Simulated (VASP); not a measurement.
Method: PBEsol GGA, VASP's PBE PAW potentials (set 64) (plane waves; VASP).

A VASP calculation is set up with these files.

### KPOINTS
```
Automatic mesh
0
gamma
7 7 1
0 0 0
```

### INCAR
```
! general
SYSTEM  =  P
PREC    =  Accurate
ENCUT   =  400
LREAL   =  F
LASPH   =  T

! electronic loop
EDIFF   =  1E-6
NELM    =  100
ALGO    =  Normal

! smearing
ISMEAR  =  0
SIGMA   =  0.05

! functional
GGA     =  PS

! ions
IBRION  =  2
NSW     =  60
ISIF    =  4
EDIFFG  =  -0.01

! output
LWAVE   =  F
LCHARG  =  F
```

File POSCAR:
```
P
1
    3.7065890000     0.0000000000     0.0000000000
   -1.8532940000     3.2100000000     0.0000000000
    0.0000000000     0.0000000000    16.0000000000
P
2
Direct
  0.0000000000   0.0000000000   0.5000000000
  0.6666670000   0.3333330000   0.5000000000
```

POTCAR, in this order: P (PBE.64 set). Program: vasp_std.

What VASP printed:

OSZICAR:
```
...
DAV:  10    -0.963894499186E+01    0.23931E-03   -0.33970E-04   204   0.860E-02    0.287E-02
DAV:  11    -0.963904751394E+01   -0.10252E-03   -0.52451E-05   183   0.399E-02    0.277E-02
DAV:  12    -0.963929713475E+01   -0.24962E-03   -0.59669E-05   160   0.401E-02    0.147E-02
DAV:  13    -0.963930660416E+01   -0.94694E-05   -0.37587E-06   229   0.117E-02    0.796E-03
DAV:  14    -0.963938441022E+01   -0.77806E-04   -0.11511E-05   202   0.171E-02    0.504E-03
DAV:  15    -0.963941051339E+01   -0.26103E-04   -0.64948E-07   151   0.399E-03    0.389E-03
DAV:  16    -0.963946896778E+01   -0.58454E-04   -0.64735E-06   167   0.895E-03    0.276E-03
DAV:  17    -0.963947769032E+01   -0.87225E-05   -0.33717E-07   170   0.235E-03    0.976E-04
DAV:  18    -0.963948221471E+01   -0.45244E-05   -0.23681E-07   144   0.164E-03    0.492E-04
DAV:  19    -0.963948293694E+01   -0.72223E-06   -0.25594E-08   154   0.545E-04
   1 F= -.96394829E+01 E0= -.96347627E+01  d E =-.963948E+01
       N       E                     dE             d eps       ncg     rms          rms(c)
DAV:   1    -0.997854551999E+01   -0.33906E+00   -0.88637E+00   148   0.177E+01    0.244E+00
DAV:   2    -0.980449283017E+01    0.17405E+00   -0.41130E-01   150   0.385E+00    0.756E-01
DAV:   3    -0.975908097433E+01    0.45412E-01   -0.56607E-02   183   0.143E+00    0.354E-01
DAV:   4    -0.974548890381E+01    0.13592E-01   -0.24312E-02   195   0.909E-01    0.133E-01
DAV:   5    -0.974488941713E+01    0.59949E-03   -0.28050E-03   227   0.363E-01    0.516E-02
DAV:   6    -0.974521516724E+01   -0.32575E-03   -0.43766E-04   163   0.145E-01    0.316E-02
DAV:   7    -0.974545627252E+01   -0.24111E-03   -0.63235E-04   149   0.122E-01    0.137E-02
DAV:   8    -0.974544184076E+01    0.14432E-04   -0.56317E-05   166   0.373E-02    0.107E-02
DAV:   9    -0.974538024131E+01    0.61599E-04   -0.46107E-05   168   0.388E-02    0.631E-03
DAV:  10    -0.974536000590E+01    0.20235E-04   -0.47214E-06   206   0.104E-02    0.281E-03
DAV:  11    -0.974536103559E+01   -0.10297E-05   -0.20034E-06   156   0.662E-03    0.168E-03
DAV:  12    -0.974538095654E+01   -0.19921E-04   -0.26342E-06   165   0.576E-03    0.515E-04
DAV:  13    -0.974538515265E+01   -0.41961E-05   -0.21827E-07   170   0.151E-03    0.239E-04
DAV:  14    -0.974538746010E+01   -0.23074E-05   -0.13337E-07   168   0.126E-03    0.815E-05
DAV:  15    -0.974538750817E+01   -0.48071E-07   -0.71707E-09   146   0.256E-04
   2 F= -.97453875E+01 E0= -.97446705E+01  d E =-.105905E+00
       N       E                     dE             d eps       ncg     rms          rms(c)
DAV:   1    -0.982056341089E+01   -0.75176E-01   -0.21964E+00   148   0.892E+00    0.103E+00
DAV:   2    -0.979010960184E+01    0.30454E-01   -0.65624E-02   164   0.184E+00    0.475E-01
DAV:   3    -0.976985997910E+01    0.20250E-01   -0.28949E-02   175   0.988E-01    0.149E-01
DAV:   4    -0.976736387175E+01    0.24961E-02   -0.54447E-03   216   0.436E-01    0.854E-02
DAV:   5    -0.976782477727E+01   -0.46091E-03   -0.42454E-04   155   0.161E-01    0.246E-02
DAV:   6    -0.976797434918E+01   -0.14957E-03   -0.98932E-05   174   0.591E-02    0.245E-02
DAV:   7    -0.976827839819E+01   -0.30405E-03   -0.26916E-04   148   0.773E-02    0.990E-03
DAV:   8    -0.976831131184E+01   -0.32914E-04   -0.35531E-05   184   0.311E-02    0.627E-03
DAV:   9    -0.976828847248E+01    0.22839E-04   -0.12711E-05   177   0.196E-02    0.279E-03
DAV:  10    -0.976828582820E+01    0.26443E-05   -0.21297E-06   161   0.735E-03    0.228E-03
DAV:  11    -0.976828985555E+01   -0.40273E-05   -0.12029E-06   120   0.598E-03    0.124E-03
DAV:  12    -0.976829687152E+01   -0.70160E-05   -0.92663E-07   162   0.427E-03    0.687E-04
DAV:  13    -0.976829756925E+01   -0.69774E-06   -0.38931E-08   175   0.918E-04
   3 F= -.97682976E+01 E0= -.97668553E+01  d E =-.128815E+00
       N       E                     dE             d eps       ncg     rms          rms(c)
DAV:   1    -0.994611212257E+01   -0.17782E+00   -0.88662E+00   148   0.180E+01    0.193E+00
DAV:   2    -0.983302995714E+01    0.11308E+00   -0.27106E-01   164   0.365E+00    0.958E-01
DAV:   3    -0.976220810721E+01    0.70822E-01   -0.12799E-01   174   0.207E+00    0.371E-01
DAV:   4    -0.976383728050E+01   -0.16292E-02   -0.39653E-03   181   0.459E-01    0.180E-01
DAV:   5    -0.976380369930E+01    0.33581E-04   -0.59951E-03   170   0.444E-01    0.294E-01
DAV:   6    -0.976355084410E+01    0.25286E-03   -0.30449E-03   149   0.346E-01    0.596E-02
DAV:   7    -0.976383724733E+01   -0.28640E-03   -0.50869E-04   156   0.141E-01    0.341E-02
DAV:   8    -0.976381669290E+01    0.20554E-04   -0.21880E-04   148   0.734E-02    0.166E-02
DAV:   9    -0.976374385913E+01    0.72834E-04   -0.80550E-05   173   0.465E-02    0.100E-02
DAV:  10    -0.976373301476E+01    0.10844E-04   -0.11423E-05   157   0.177E-02    0.126E-02
DAV:  11    -0.976375246661E+01   -0.19452E-04   -0.20754E-05   144   0.257E-02    0.822E-03
DAV:  12    -0.976375853417E+01   -0.60676E-05   -0.17674E-06   163   0.830E-03    0.279E-03
DAV:  13    -0.976376395354E+01   -0.54194E-05   -0.14153E-06   184   0.632E-03    0.206E-03
DAV:  14    -0.976376430125E+01   -0.34771E-06   -0.84388E-08   145   0.187E-03
   4 F= -.97637643E+01 E0= -.97584702E+01  d E =-.124281E+00
       N       E                     dE             d eps       ncg     rms          rms(c)
DAV:   1    -0.982908396931E+01   -0.65320E-01   -0.23599E+00   146   0.916E+00    0.138E+00
DAV:   2    -0.978710446662E+01    0.41980E-01   -0.72195E-02   155   0.199E+00    0.480E-01
DAV:   3    -0.977285521765E+01    0.14249E-01   -0.21412E-02   165   0.871E-01    0.303E-01
DAV:   4    -0.977302205440E+01   -0.16684E-03   -0.76884E-04   172   0.193E-01    0.127E-01
DAV:   5    -0.977174734370E+01    0.12747E-02   -0.13443E-03   174   0.196E-01    0.415E-02
DAV:   6    -0.977171971832E+01    0.27625E-04   -0.99743E-05   165   0.698E-02    0.278E-02
DAV:   7    -0.977162600942E+01    0.93709E-04   -0.12599E-04   154   0.571E-02    0.136E-02
DAV:   8    -0.977179166773E+01   -0.16566E-03   -0.10032E-04   148   0.540E-02    0.295E-02
DAV:   9    -0.977179142227E+01    0.24546E-06   -0.37346E-05   201   0.351E-02    0.308E-03
DAV:  10    -0.977191629011E+01   -0.12487E-03   -0.12137E-05   153   0.175E-02    0.660E-03
DAV:  11    -0.977194597594E+01   -0.29686E-04   -0.27605E-06   188   0.836E-03    0.212E-03
DAV:  12    -0.977196592467E+01   -0.19949E-04   -0.17443E-06   154   0.572E-03    0.565E-04
DAV:  13    -0.977197044765E+01   -0.45230E-05   -0.23682E-07   140   0.204E-03    0.368E-04
DAV:  14    -0.977197174074E+01   -0.12931E-05   -0.78299E-08   128   0.995E-04    0.552E-05
DAV:  15    -0.977197193239E+01   -0.19165E-06   -0.88135E-09   140   0.345E-04
   5 F= -.97719719E+01 E0= -.97679610E+01  d E =-.132489E+00
       N       E                     dE             d eps       ncg     rms          rms(c)
DAV:   1    -0.977442582223E+01   -0.24541E-02   -0.78295E-02   155   0.167E+00    0.300E-01
DAV:   2    -0.977257365603E+01    0.18522E-02   -0.27247E-03   158   0.370E-01    0.627E-02
DAV:   3    -0.977232079795E+01    0.25286E-03   -0.29908E-04   192   0.107E-01    0.400E-02
DAV:   4    -0.977226932980E+01    0.51468E-04   -0.37469E-05   193   0.361E-02    0.192E-02
DAV:   5    -0.977225512119E+01    0.14209E-04   -0.67594E-06   184   0.149E-02    0.388E-03
DAV:   6    -0.977226990043E+01   -0.14779E-04   -0.27607E-06   146   0.903E-03    0.145E-03
DAV:   7    -0.977227980976E+01   -0.99093E-05   -0.15958E-06   154   0.554E-03    0.127E-03
DAV:   8    -0.977229137238E+01   -0.11563E-04   -0.24339E-06   181   0.569E-03    0.682E-04
DAV:   9    -0.977229985277E+01   -0.84804E-05   -0.18300E-07   159   0.201E-03    0.414E-04
DAV:  10    -0.977230214899E+01   -0.22962E-05   -0.65128E-08   158   0.102E-03    0.238E-04
DAV:  11    -0.977230647834E+01   -0.43294E-05   -0.17897E-07   120   0.142E-03    0.136E-04
DAV:  12    -0.977230654212E+01   -0.63783E-07   -0.71567E-09   128   0.297E-04
   6 F= -.97723065E+01 E0= -.97688135E+01  d E =-.132824E+00
```

OUTCAR:
```
------------------------ aborting loop because EDIFF is reached ----------------------------------------
  FORCE on cell =-STRESS in cart. coord.  units (eV):
  Direction    XX          YY          ZZ          XY          YZ          ZX
  --------------------------------------------------------------------------------------
  Total       -0.0319238     -0.0319238     -0.0044454     -0.0000000      0.0000000     -0.0000000
  in kB       -0.2686742     -0.2686742     -0.0374126     -0.0000001      0.0000000     -0.0000000
  external PRESSURE =      -0.1915870 kB  Pullay stress =       0.0000000 kB
  volume of cell :      190.37
      direct lattice vectors                 reciprocal lattice vectors
     3.874294031  0.000000075  0.000000000     0.258111537  0.149020736  0.000000000
    -1.937146428  3.355236708  0.000000000    -0.000000006  0.298041562  0.000000000
     0.000000000  0.000000000 14.644808621     0.000000000  0.000000000  0.068283583
 POSITION                                       TOTAL-FORCE (eV/Angst)
 -----------------------------------------------------------------------------------
      0.00000      0.00000      7.32240        -0.000000      0.000000      0.000000
      1.93715      1.11841      7.32240         0.000000     -0.000000      0.000000
 -----------------------------------------------------------------------------------
    total drift:                               -0.000405      0.000234      0.000000
  FREE ENERGIE OF THE ION-ELECTRON SYSTEM (eV)
  ---------------------------------------------------
  free  energy   TOTEN  =        -9.7723065421 eV

  energy  without entropy=       -9.7653204782  energy(sigma->0) =       -9.76881351

 reached required accuracy - stopping structural energy minimisation
```
(Selected blocks of OUTCAR.)

File CONTCAR:
```
P
   1.00000000000000
     3.8742940313683052    0.0000000749225361    0.0000000000000000
    -1.9371464281767818    3.3552367083035768    0.0000000000000000
     0.0000000000000000    0.0000000000000000   14.6448086211899131
  P
     2
Direct
     0.0000000000000000    0.0000000000000000    0.5000000000000000
     0.6666669999999968    0.3333330000000032    0.5000000000000000
```

The cell holds a wide vacuum, so values per volume refer to the whole cell.

The sheet is a hypothetical flat honeycomb of phosphorus, run without spin polarisation. Symmetry keeps it planar, whereas real phosphorene is buckled or puckered. ISIF = 4 holds the cell volume fixed, so the vacuum axis shrinks from 16 to 14.64 Å as the sheet widens; that length is no property of the material.
